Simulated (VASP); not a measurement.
The cell holds one Rb (bcc) (110) slab, with vacuum along c, ions free to move until forces fall under 0.03 eV/Å, no reconstruction beyond this cell, dipole correction on.

Consider the following.

```yaml
crystal:
  lattice:
    - [4.91243, 0.00000, 0.00000]
    - [-1.63748, 4.63148, 0.00000]
    - [0.00000, 0.00000, 27.09238]
  atoms:
    - { symbol: Rb, position: [0.50000, 0.50000, 0.35195] }
    - { symbol: Rb, position: [0.00000, 0.00000, 0.50000] }
    - { symbol: Rb, position: [0.50000, 0.50000, 0.64805] }
```

Calculation: PBE GGA, VASP's PBE PAW potentials (set 64) (plane waves; VASP). Numerical set-up: 400 eV cut-off, 6×6×1 Γ-centred mesh, first-order Methfessel-Paxton smearing of 0.10 eV, potentials Rb_sv.

Slab and bulk use different k-meshes, so the surface energy is good to a few per cent at best.

Problem. Predict its surface energy, work function, band gap (on the k-mesh).

Solution. 
* **surface energy**: 0.08 J/m²
* **work function**: 2.25 eV
* **band gap (on the k-mesh)**: none (metal, semimetal or under 0.01 eV)

The cell is a thin slab with vacuum, built from Rb (bcc): (110) face.
